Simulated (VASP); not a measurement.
These are PBE GGA with D3 dispersion (Becke-Johnson damping), VASP's PBE PAW potentials (set 64) (plane waves; VASP 6.6.1) values and carry that method's errors.

The input files of a VASP run:

### INCAR
```
SYSTEM = MoSe2 bilayer
PREC = Accurate
ENCUT = 400
EDIFF = 1E-6
NELM = 100
ALGO = Normal
LREAL = .FALSE.
LASPH = .TRUE.
ISMEAR = 0
SIGMA = 0.05
GGA = PE
IVDW = 12
LMAXMIX = 4
LWAVE = .FALSE.
LCHARG = .FALSE.
LDIPOL = .TRUE.
IDIPOL = 3
DIPOL = 0.5 0.5 0.5
LVHAR = .TRUE.
LORBIT = 11
ISIF = 2
ISYM = 0
EFIELD = 0.1
```

KPOINTS_OPT:
```
k-points along high-symmetry lines
15
Line-mode
Reciprocal
  0.000000   0.000000   0.000000 ! GAMMA
  0.500000   0.000000   0.000000 ! M

  0.500000   0.000000   0.000000 ! M
  0.333333   0.333333   0.000000 ! K

  0.333333   0.333333   0.000000 ! K
  0.000000   0.000000   0.000000 ! GAMMA
```

KPOINTS:
```
Regular mesh
0
G
12 12 1
```

File POSCAR:
```
MoSe2 bilayer
1
    3.2823387663     0.0000000000    -0.0000000000
   -1.6411693832     2.8425890235    -0.0000000000
   -0.0000000000     0.0000000000    25.9215247485
Mo Se
2 4
Direct
  0.6666670000   0.3333330000   0.3759189594
  0.3333330000   0.6666670000   0.6240810406
  0.3333330000   0.6666670000   0.4406091390
  0.3333330000   0.6666670000   0.3112129957
  0.6666670000   0.3333330000   0.6887870043
  0.6666670000   0.3333330000   0.5593908610
```

POTCAR, in this order: Mo_sv Se (PBE.64 set). Program: vasp_std.

The resulting files:

**OSZICAR**
```
       N       E                     dE             d eps       ncg     rms          rms(c)
DAV:   1     0.369541637465E+03    0.36954E+03   -0.24836E+04  5940   0.116E+03
DAV:   2    -0.156159974998E+02   -0.38516E+03   -0.37789E+03  5920   0.301E+02
DAV:   3    -0.411012241281E+02   -0.25485E+02   -0.25219E+02  5638   0.700E+01
DAV:   4    -0.418937031699E+02   -0.79248E+00   -0.78885E+00  6122   0.118E+01
DAV:   5    -0.419129122976E+02   -0.19209E-01   -0.19191E-01  5970   0.173E+00    0.251E+01
DAV:   6    -0.406440505459E+02    0.12689E+01   -0.16682E+01  5238   0.210E+01    0.756E+00
DAV:   7    -0.403525291947E+02    0.29152E+00   -0.11595E+01  5132   0.152E+01    0.693E+00
DAV:   8    -0.399037648060E+02    0.44876E+00   -0.20538E+00  5953   0.724E+00    0.166E+00
DAV:   9    -0.399090113509E+02   -0.52465E-02   -0.20640E-01  6379   0.223E+00    0.104E+00
DAV:  10    -0.399009493930E+02    0.80620E-02   -0.49375E-02  5964   0.132E+00    0.256E-01
DAV:  11    -0.399008561799E+02    0.93213E-04   -0.39459E-03  6242   0.329E-01    0.975E-02
DAV:  12    -0.399005431037E+02    0.31308E-03   -0.80485E-04  5713   0.154E-01    0.487E-02
DAV:  13    -0.399004835129E+02    0.59591E-04   -0.24746E-04  6009   0.749E-02    0.442E-02
DAV:  14    -0.399004879618E+02   -0.44489E-05   -0.81123E-05  5840   0.413E-02    0.279E-02
DAV:  15    -0.399005535025E+02   -0.65541E-04   -0.88385E-05  5662   0.402E-02    0.133E-02
DAV:  16    -0.399006324334E+02   -0.78931E-04   -0.16433E-05  5022   0.203E-02    0.149E-02
DAV:  17    -0.399007202145E+02   -0.87781E-04   -0.19598E-05  4808   0.179E-02    0.457E-03
DAV:  18    -0.399007435641E+02   -0.23350E-04   -0.42978E-06  4636   0.896E-03    0.369E-03
DAV:  19    -0.399007592969E+02   -0.15733E-04   -0.12773E-06  3836   0.405E-03    0.201E-03
DAV:  20    -0.399007763428E+02   -0.17046E-04   -0.37479E-06  4001   0.426E-03    0.210E-03
DAV:  21    -0.399007863268E+02   -0.99840E-05   -0.26926E-07  3382   0.164E-03    0.109E-03
DAV:  22    -0.399007998470E+02   -0.13520E-04   -0.51251E-07  3549   0.162E-03    0.921E-04
DAV:  23    -0.399008076669E+02   -0.78199E-05   -0.44539E-07  3605   0.141E-03    0.479E-04
DAV:  24    -0.399008101164E+02   -0.24495E-05   -0.10223E-07  3226   0.806E-04    0.280E-04
DAV:  25    -0.399008108804E+02   -0.76400E-06   -0.33607E-08  2896   0.466E-04
   1 F= -.42348751E+02 E0= -.42348751E+02  d E =-.267107E-12
       N       E                     dE             ncg
```

### OUTCAR
```
------------------------ aborting loop because EDIFF is reached ----------------------------------------
 Edisp (eV)   -2.44794
  FORCE on cell =-STRESS in cart. coord.  units (eV):
  Direction    XX          YY          ZZ          XY          YZ          ZX
  --------------------------------------------------------------------------------------
  Total      -0.31180    -0.31176    -0.45877     0.00005     0.00000    -0.00000
  in kB      -2.06552    -2.06522    -3.03910     0.00032     0.00001    -0.00001
  external pressure =       -2.39 kB  Pullay stress =        0.00 kB
  volume of cell :      241.86
      direct lattice vectors                 reciprocal lattice vectors
     3.282338766  0.000000000  0.000000000     0.304660814  0.175895986  0.000000000
    -1.641169383  2.842589023  0.000000000     0.000000000  0.351791973  0.000000000
     0.000000000  0.000000000 25.921524749     0.000000000  0.000000000  0.038577978
  FREE ENERGIE OF THE ION-ELECTRON SYSTEM (eV)
  ---------------------------------------------------
  free  energy   TOTEN  =       -42.3487510824 eV

  energy  without entropy=      -42.3487510824  energy(sigma->0) =      -42.34875108

 total charge

# of ion       s       p       d       tot
------------------------------------------
    1        2.273   6.187   3.947  12.407
    2        2.273   6.187   3.947  12.407
    3        1.480   2.330   0.064   3.874
    4        1.479   2.329   0.062   3.870
    5        1.478   2.332   0.062   3.872
    6        1.481   2.327   0.065   3.873
--------------------------------------------------
tot         10.463  21.691   8.148  40.302
```
(Selected blocks of OUTCAR.)

The cell holds a wide vacuum, so values per volume refer to the whole cell. The sign of EFIELD follows VASP, where electrons move along the field's direction.

The cell is a sheet with vacuum, built from a generated structure.
